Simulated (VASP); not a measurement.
# Ti3Pd (Pm-3m) in VASP: single point with PBE

Aim: the single point of Ti3Pd with PBE.

All numbers are computed with VASP 6.6.1; they aren't measurements. Logs are shortened: lines on timing, memory, paths and dates and some standing lists are left out, and cuts for length are marked.

## 1. The cell of the first run

The structure is cubic, space group Pm-3m (No. 221). The conventional cell has a = 4.034 Å, b = 4.034 Å, c = 4.034 Å, α = 90.00°, β = 90.00°, γ = 90.00°. Within 3.8 Å of Ti (site symmetry 4/mmm) lie 8 Ti at 2.85 Å and 4 Pd at 2.85 Å. Pd (site symmetry m-3m) has 12 Ti at 2.85 Å within 3.8 Å.

## 2. Single point, PBE, collinear spin

The input, INCAR:

```
SYSTEM = Ti3Pd
  PREC = Accurate
  ENCUT = 500
  EDIFF = 1E-6
  ISMEAR = 0
  SIGMA = 0.1
  LREAL = .FALSE.
  LASPH = .TRUE.
  NELM = 200
  ALGO = Normal
  ISIF = 2
  LWAVE = .FALSE.
  LCHARG = .FALSE.
  ISPIN = 2
  MAGMOM = 1 1 1 1
  LORBIT = 11
  LMAXMIX = 4
  GGA = PE
  NBANDS = 35
  GGA_COMPAT = .FALSE.
```

The input, KPOINTS:

```
Automatic mesh
0
G
  4 4 4
  0 0 0
```

The input, POSCAR:

```
Ti3Pd
1.0
    4.0336144800      0.0000000000      0.0000000000
    0.0000000000      4.0336144800      0.0000000000
    0.0000000000      0.0000000000      4.0336144800
Ti Pd
3 1
Direct
    0.5000000000      0.0000000000      0.0000000000
    0.0000000000      0.5000000000      0.0000000000
    0.0000000000      0.0000000000      0.5000000000
    0.5000000000      0.5000000000      0.5000000000
```

Potentials or basis: VASP PAW PBE potentials, release 64 (Ti_sv, Pd).

The run is started by

```sh
cat potpaw_PBE.64/Ti_sv/POTCAR potpaw_PBE.64/Pd/POTCAR > POTCAR
mpirun -np 1 vasp_std > vasp.out
```

OUTCAR:

```text
SYSTEM = Ti3Pd
   PREC = Accurate
   ENCUT = 500
   EDIFF = 1E-6
   ISMEAR = 0
   LREAL = .FALSE.
   LASPH = .TRUE.
   NELM = 200
   ISIF = 2
   ISPIN = 2
   LORBIT = 11
   GGA = PE

 ion  position               nearest neighbor table
   1  0.500  0.000  0.000-   2 2.85   3 2.85   4 2.85   3 2.85   4 2.85   2 2.85   4 2.85   4 2.85
                             2 2.85   3 2.85   3 2.85   2 2.85
   2  0.000  0.500  0.000-   1 2.85   3 2.85   4 2.85   3 2.85   4 2.85   1 2.85   3 2.85   3 2.85
                             1 2.85   4 2.85   4 2.85   1 2.85
   3  0.000  0.000  0.500-   1 2.85   2 2.85   4 2.85   1 2.85   2 2.85   2 2.85   4 2.85   2 2.85
                             1 2.85   4 2.85   1 2.85   4 2.85
   4  0.500  0.500  0.500-   1 2.85   2 2.85   3 2.85   1 2.85   2 2.85   1 2.85   3 2.85   1 2.85
                             2 2.85   3 2.85   2 2.85   3 2.85

  LATTYP: Found a simple cubic cell.
 ALAT       =     4.0336144800

  Lattice vectors:

 A1 = (   4.0336144800,   0.0000000000,   0.0000000000)
 A2 = (   0.0000000000,   4.0336144800,   0.0000000000)
 A3 = (   0.0000000000,   0.0000000000,   4.0336144800)

Analysis of symmetry for initial positions (statically):
=====================================================================
 Subroutine PRICEL returns:
 Original cell was already a primitive cell.

 Routine SETGRP: Setting up the symmetry group for a
 simple cubic supercell.

 Subroutine GETGRP returns: Found 48 space group operations
 (whereof 48 operations were pure point group operations)
 out of a pool of 48 trial point group operations.

The static configuration has the point symmetry O_h .

Analysis of symmetry for dynamics (positions and initial velocities):
=====================================================================
 Subroutine PRICEL returns:
 Original cell was already a primitive cell.

 Routine SETGRP: Setting up the symmetry group for a
 simple cubic supercell.

 Subroutine GETGRP returns: Found 48 space group operations
 (whereof 48 operations were pure point group operations)
 out of a pool of 48 trial point group operations.

The dynamic configuration has the point symmetry O_h .

Analysis of structural, dynamic, and magnetic symmetry:
=====================================================================
 Subroutine PRICEL returns:
 Original cell was already a primitive cell.

 Routine SETGRP: Setting up the symmetry group for a
 simple cubic supercell.

 Subroutine GETGRP returns: Found 48 space group operations
 (whereof 48 operations were pure point group operations)
 out of a pool of 48 trial point group operations.

The overall configuration has the point symmetry O_h .

 Subroutine INISYM returns: Found 48 space group operations
 (whereof 48 operations are pure point group operations),
 and found     1 'primitive' translations

----------------------------------------------------------------------------------------

                                     Primitive cell

  volume of cell :      65.6271

  direct lattice vectors                    reciprocal lattice vectors
     4.033614480  0.000000000  0.000000000     0.247916603  0.000000000  0.000000000
     0.000000000  4.033614480  0.000000000     0.000000000  0.247916603  0.000000000
     0.000000000  0.000000000  4.033614480     0.000000000  0.000000000  0.247916603

  length of vectors
     4.033614480  4.033614480  4.033614480     0.247916603  0.247916603  0.247916603

  position of ions in fractional coordinates (direct lattice)
     0.500000000  0.000000000  0.000000000
     0.000000000  0.500000000  0.000000000
     0.000000000  0.000000000  0.500000000
     0.500000000  0.500000000  0.500000000

  ion indices of the primitive-cell ions
   primitive index   ion index
                 1           1
                 2           2
                 3           3
                 4           4

----------------------------------------------------------------------------------------

 KPOINTS: Automatic mesh

Automatic generation of k-mesh.
 Grid dimensions read from file:
 generate k-points for:    4    4    4

 Generating k-lattice:

  Cartesian coordinates                     Fractional coordinates (reciprocal lattice)
     0.061979151  0.000000000  0.000000000     0.250000000  0.000000000  0.000000000
     0.000000000  0.061979151  0.000000000     0.000000000  0.250000000  0.000000000
     0.000000000  0.000000000  0.061979151     0.000000000  0.000000000  0.250000000

  Length of vectors
     0.061979151  0.061979151  0.061979151

  Shift w.r.t. Gamma in fractional coordinates (k-lattice)
     0.000000000  0.000000000  0.000000000

 Subroutine IBZKPT returns following result:
 ===========================================

 Found     10 irreducible k-points:

 Following reciprocal coordinates:
            Coordinates               Weight
  0.000000  0.000000  0.000000      1.000000
  0.250000  0.000000  0.000000      6.000000
  0.500000  0.000000  0.000000      3.000000
  0.250000  0.250000  0.000000     12.000000
  0.500000  0.250000  0.000000     12.000000
  0.500000  0.500000  0.000000      3.000000
  0.250000  0.250000  0.250000      8.000000
  0.500000  0.250000  0.250000     12.000000
  0.500000  0.500000  0.250000      6.000000
  0.500000  0.500000  0.500000      1.000000
   k-points           NKPTS =     10   k-points in BZ     NKDIM =     10   number of bands    NBANDS=     35
   number of dos      NEDOS =    301   number of ions     NIONS =      4
   total plane-waves  NPLWV =  27000
   dimension x,y,z NGX =    30 NGY =   30 NGZ =   30
   dimension x,y,z NGXF=    60 NGYF=   60 NGZF=   60
   ions per type =               3   1
   NGX,Y,Z   is equivalent  to a cutoff of  12.36, 12.36, 12.36 a.u.
   NGXF,Y,Z  is equivalent  to a cutoff of  24.73, 24.73, 24.73 a.u.
 SYSTEM =  Ti3Pd
   PREC   = accura    normal or accurate (medium, high low for compatibility)
   ISTART =      0    job   : 0-new  1-cont  2-samecut
   ICHARG =      2    charge: 1-file 2-atom 10-const
   ISPIN  =      2    spin polarized calculation?
   LNONCOLLINEAR =      F non collinear calculations
   LSORBIT =      F    spin-orbit coupling
   LASPH  =      T    aspherical Exc in radial PAW
   ENCUT  =  500.0 eV  36.75 Ry    6.06 a.u.   7.35  7.35  7.35*2*pi/ulx,y,z
   NELM   =    200;   NELMIN=  2; NELMDL= -5     # of ELM steps
   EDIFF  = 0.1E-05   stopping-criterion for ELM
   LREAL  =      F    real-space projection
   EDIFFG = 0.1E-04   stopping-criterion for IOM
   NSW    =      0    number of steps for IOM
   IBRION =     -1    ionic relax: 0-MD 1-quasi-New 2-CG
   NFREE  =      0    steps in history (QN), initial steepest desc. (CG)
   ISIF   =      2    stress and relaxation
   ISYM   =      2    0-nonsym 1-usesym 2-fastsym
   POTIM  = 0.5000    time-step for ionic-motion
   TEBEG  =    0.0;   TEEND  =   0.0 temperature during run
   PSTRESS=    0.0 pullay stress
   NELECT =      46.0000    total number of electrons
   NUPDOWN=      -1.0000    fix difference up-down
   EMIN   =  10.00;   EMAX   =-10.00  energy-range for DOS
   EFERMI =   0.00;   METHOD = LEGACY
   ISMEAR =     0;   SIGMA  =   0.10  broadening in eV -4-tet -1-fermi 0-gaus
   EFERMI_NEDOS =   21; number of points for ismear=-14 and -15
   IALGO  =     38    algorithm
   IMIX   =      4    mixing-type and parameters
     AMIX     =   0.40;   BMIX     =  1.00
     AMIX_MAG =   1.60;   BMIX_MAG =  1.00
  volume/ion in A,a.u.               =      16.41       110.72
  Fermi-wavevector in a.u.,A,eV,Ry     =   1.454230  2.748096 28.773389  2.114784
  Thomas-Fermi vector in A             =   2.571405
   LORBIT       =     11    0 simple, 1 ext, 2 COOP (PROOUT), +10 PAW based schemes
   GGA     = PE    functional components
   LHFCALC =     F    Hartree Fock is set to
   AEXX    =    0.0000 exact exchange contribution
   IVDW    =     0    specifies the selected vdW correction
   LEPSILON=     F    determine dielectric tensor
   LRPA    =     F    only Hartree local field effects (RPA)
 spin polarized calculation
 Gauss-broadening in eV      SIGMA  =   0.10
  energy-cutoff  :      500.00
  volume of cell :       65.63
 maximum number of plane-waves:      1743
 NGX is ok and might be reduce to    30
   NGX = 15   NGY = 15   NGZ = 15

 number of electron      45.9999986 magnetization       0.8924062

 Free energy of the ion-electron system (eV)
  ---------------------------------------------------
  ext. energy  EPLUGINS =         0.00000000
  ---------------------------------------------------
  free energy    TOTEN  =       -29.58402237 eV

  energy without entropy =      -29.54013790  energy(sigma->0) =      -29.56208014

 E-fermi :   8.9641     XC(G=0): -11.9705

 val. band max:        8.9542044322   @ k =   0.5000   0.2500   0.0000
 cond. band min:       8.9826544250   @ k =   0.2500   0.2500   0.0000
 fundamental gap:      0.0284499928
 Fermi energy:         8.9640883270

 spin component 1

 k-point     1 :       0.0000    0.0000    0.0000
  band No.  band energies     occupation
      1     -47.9663      1.00000
      2     -47.8156      1.00000
      3     -47.8156      1.00000
      4     -24.3967      1.00000
      5     -24.3967      1.00000
      6     -24.3967      1.00000
[... 369 lines left out ...]
     34      12.4468      0.00000
     35      12.4468      0.00000
 Fermi energy:         8.9640883270

 spin component 2

 k-point     1 :       0.0000    0.0000    0.0000
  band No.  band energies     occupation
      1     -47.7837      1.00000
      2     -47.6337      1.00000
      3     -47.6337      1.00000
      4     -24.2105      1.00000
      5     -24.2105      1.00000
      6     -24.2105      1.00000
[... 369 lines left out ...]
     34      12.6607      0.00000
     35      12.6607      0.00000

------------------------ aborting loop because EDIFF is reached ----------------------------------------

  FORCE on cell =-STRESS in cart. coord.  units (eV):
  Direction    XX          YY          ZZ          XY          YZ          ZX
  --------------------------------------------------------------------------------------
  -------------------------------------------------------------------------------------
  Total        0.2926199      0.2926199      0.2926199      0.0000000     -0.0000000     -0.0000000
  in kB        7.1438334      7.1438334      7.1438334      0.0000000     -0.0000000     -0.0000000
  external PRESSURE =       7.1438334 kB  Pullay stress =       0.0000000 kB

 VOLUME and BASIS-vectors are now :
 -----------------------------------------------------------------------------
  energy-cutoff  :      500.00
  volume of cell :       65.63
      direct lattice vectors                 reciprocal lattice vectors
     4.033614480  0.000000000  0.000000000     0.247916603  0.000000000  0.000000000
     0.000000000  4.033614480  0.000000000     0.000000000  0.247916603  0.000000000
     0.000000000  0.000000000  4.033614480     0.000000000  0.000000000  0.247916603

 POSITION                                       TOTAL-FORCE (eV/Angst)
 -----------------------------------------------------------------------------------
      2.01681      0.00000      0.00000         0.000000      0.000000      0.000000
      0.00000      2.01681      0.00000         0.000000      0.000000      0.000000
      0.00000      0.00000      2.01681         0.000000      0.000000      0.000000
      2.01681      2.01681      2.01681         0.000000      0.000000      0.000000
 -----------------------------------------------------------------------------------
    total drift:                                0.000000     -0.000000      0.000000

  FREE ENERGIE OF THE ION-ELECTRON SYSTEM (eV)
  ---------------------------------------------------
  free  energy   TOTEN  =       -29.5840223706 eV

  energy  without entropy=      -29.5401379046  energy(sigma->0) =      -29.56208014

 total charge

# of ion       s       p       d       tot
------------------------------------------
    1        2.240   6.123   1.879  10.242
    2        2.240   6.123   1.879  10.242
    3        2.240   6.123   1.879  10.242
    4        0.617   0.611   8.364   9.592
--------------------------------------------------
tot          7.337  18.981  14.001  40.319

 magnetization (x)

# of ion       s       p       d       tot
------------------------------------------
    1        0.004   0.015   0.185   0.204
    2        0.004   0.015   0.185   0.204
    3        0.004   0.015   0.185   0.204
    4       -0.002   0.022   0.021   0.041
--------------------------------------------------
tot          0.010   0.068   0.575   0.653
```

Wall time 48 s (1 thread of Intel Xeon 8481C, shared host); peak memory 0.2 GiB.

Results:

| Property | Result |
| --- | --- |
| Free energy | -29.5840 eV |
| Pressure | 0.7 GPa |
| Net moment | 0.89 μB per cell |
| Site moments | Ti +0.20; Pd +0.04 μB |
| Valence electrons inside the program's atomic spheres | Ti 10.24; Pd 9.59 |

Caveat: the k points lie up to 0.39 Å⁻¹ apart; a moment this small can come from the mesh or the smearing.
